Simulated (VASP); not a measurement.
These are PBE GGA, VASP's PBE PAW potentials (set 64) (plane waves; VASP) values and carry that method's errors.

VASP input:

### INCAR
```
# general
SYSTEM = MgS
PREC   = Accurate
ENCUT  = 300
LREAL  = .False.
LASPH  = .True.

# electronic loop
EDIFF  = 1E-6
NELM   = 100
ALGO   = Normal

# smearing
ISMEAR = 0
SIGMA  = 0.05

# functional
GGA    = PE

# ions
ISIF   = 2

# output
LWAVE  = .False.
LCHARG = .False.
```

POSCAR:
```
MgS
1
    0.0000000000     2.5945030000     2.5945030000
    2.5945030000     0.0000000000     2.5945030000
    2.5945030000     2.5945030000     0.0000000000
Mg S
1 1
Direct
  0.0000000000   0.0000000000   0.0000000000
  0.5000000000   0.5000000000   0.5000000000
```

### KPOINTS
```
Regular mesh
0
G
 12 12 12
0.5 0.5 0.5
```

POTCAR, in this order: Mg S (PBE.64 set). Program: vasp_std.

What VASP printed:

**OSZICAR**
```
       N       E                     dE             d eps       ncg     rms          rms(c)
DAV:   1     0.127952210830E+02    0.12795E+02   -0.27912E+03  3184   0.506E+02
DAV:   2    -0.838056974517E+01   -0.21176E+02   -0.19882E+02  4136   0.879E+01
DAV:   3    -0.889631149169E+01   -0.51574E+00   -0.51574E+00  3528   0.180E+01
DAV:   4    -0.889820784173E+01   -0.18964E-02   -0.18964E-02  4624   0.119E+00
DAV:   5    -0.889820911565E+01   -0.12739E-05   -0.12739E-05  3656   0.254E-02    0.450E+00
DAV:   6    -0.853774978516E+01    0.36046E+00   -0.92515E-01  3032   0.478E+00    0.354E+00
DAV:   7    -0.849751839191E+01    0.40231E-01   -0.23764E-01  3864   0.260E+00    0.233E+00
DAV:   8    -0.849770632435E+01   -0.18793E-03   -0.12920E-02  3416   0.945E-01    0.881E-01
DAV:   9    -0.849754441529E+01    0.16191E-03   -0.50969E-04  3736   0.181E-01    0.265E-01
DAV:  10    -0.849758276517E+01   -0.38350E-04   -0.13191E-04  4104   0.758E-02    0.122E-02
DAV:  11    -0.849758057396E+01    0.21912E-05   -0.18529E-05  3488   0.223E-02    0.103E-02
DAV:  12    -0.849758054133E+01    0.32627E-07   -0.35832E-07  1808   0.516E-03
   1 F= -.84975805E+01 E0= -.84975805E+01  d E =-.390823E-14
```

### OUTCAR
```
------------------------ aborting loop because EDIFF is reached ----------------------------------------
  FORCE on cell =-STRESS in cart. coord.  units (eV):
  Direction    XX          YY          ZZ          XY          YZ          ZX
  --------------------------------------------------------------------------------------
  Total        0.2991982      0.2991982      0.2991982     -0.0000000     -0.0000000     -0.0000000
  in kB       13.7238819     13.7238819     13.7238819     -0.0000000     -0.0000000     -0.0000000
  external PRESSURE =      13.7238819 kB  Pullay stress =       0.0000000 kB
  volume of cell :       34.93
      direct lattice vectors                 reciprocal lattice vectors
     0.000000000  2.594503000  2.594503000    -0.192715137  0.192715137  0.192715137
     2.594503000  0.000000000  2.594503000     0.192715137 -0.192715137  0.192715137
     2.594503000  2.594503000  0.000000000     0.192715137  0.192715137 -0.192715137
 POSITION                                       TOTAL-FORCE (eV/Angst)
 -----------------------------------------------------------------------------------
      0.00000      0.00000      0.00000         0.000000      0.000000      0.000000
      2.59450      2.59450      2.59450        -0.000000     -0.000000     -0.000000
 -----------------------------------------------------------------------------------
    total drift:                               -0.000000     -0.000000      0.000000
  FREE ENERGIE OF THE ION-ELECTRON SYSTEM (eV)
  ---------------------------------------------------
  free  energy   TOTEN  =        -8.4975805413 eV

  energy  without entropy=       -8.4975805413  energy(sigma->0) =       -8.49758054
```
(Selected blocks of OUTCAR.)

The structure comes from a computed database's MgS entry; how it stands against other phases isn't given here. The cell was not relaxed at this level. The run is one of a series of settings (KPOINTS 12×12×12 Γ-centred mesh shifted by (0.5, 0.5, 0.5) against the base run), some of them coarse on purpose.
